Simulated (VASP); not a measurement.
# SiCl₂: screened Coulomb integrals of an active space by constrained RPA: how much room the molecule needs

SiCl₂, molecule in box, 3 atoms in the cell. PBE, constrained RPA for the effective Coulomb interaction; PAW potentials Cl_GW, Si_GW (PBE set).

| Room added around the molecule (Å) | Empty bands asked for | Screened Coulomb integral, mean over all pairs of target states (eV) | Bare Coulomb integral, mean over all pairs (eV) | Screened exchange between different states, mean (eV) | Bare exchange between different states, mean (eV) |
|---|---|---|---|---|---|
| 5 | 88 | 6.21 | 8.94 | 0.57 | 0.94 |
| 7 | 196 | 6.71 | 8.63 | 0.57 | 0.97 |
| 9 | 367 | 6.84 | 8.51 | 0.57 | 0.98 |
| 11 | 615 | 6.87 | 8.44 | 0.57 | 0.98 |

## Input of the first row

INCAR.step1:
```
SYSTEM = SiCl2
ENCUT = 350 ; PREC = Accurate
ISMEAR = -1 ; SIGMA = 0.02
LASPH = .True. ; EDIFF = 1E-7
GGA = PE ; ALGO = Normal
NELM = 150 ; LWAVE = .True.
LCHARG = .False.
```

INCAR.step2, as INCAR.step1 but for:
```
- NELM = 150
+ NELM = 40
+ NELMIN = 12
+ NBANDS = 97
+ LOPTICS = .True.
```

INCAR.step3:
```
SYSTEM = SiCl2
ENCUT = 350 ; PREC = Accurate
ISMEAR = -1 ; SIGMA = 0.02
LASPH = .True. ; GGA = PE
ALGO = CRPA ; NBANDS = 104
ENCUTGW = 80 ; PRECFOCK = Fast
LOCALIZED_BASIS = BLOCH ; LWAVE = .False.
LCHARG = .False. ; NCRPA_BANDS = 9 10
NTARGET_STATES = 9 10
```

KPOINTS:
```
k-points
0
Gamma
  1 1 1
```

POSCAR:
```
SiCl2
1.0
    6.2500000000      0.0000000000      0.0000000000
    0.0000000000      8.2000000000      0.0000000000
    0.0000000000      0.0000000000      5.7600000000
Cl Si
2 1
Direct
    0.5705120000      0.6949512300      0.5659722200
    0.5997120000      0.3050487700      0.5218750000
    0.4002880000      0.4980975500      0.4340277800
```

Commands (each step's output is kept before the next begins):
```
cat potpaw_PBE.64/Cl_GW/POTCAR potpaw_PBE.64/Si_GW/POTCAR > POTCAR
cp INCAR.step1 INCAR
mpirun -np 8 vasp_std > vasp.out
cp INCAR.step2 INCAR
mpirun -np 8 vasp_std > vasp.out
cp INCAR.step3 INCAR
mpirun -np 8 vasp_std > vasp.out
```

VASP 6.6.1 took 6.6 s on 8 cores (AMD EPYC 9R45 (Zen 5)), a shared host.
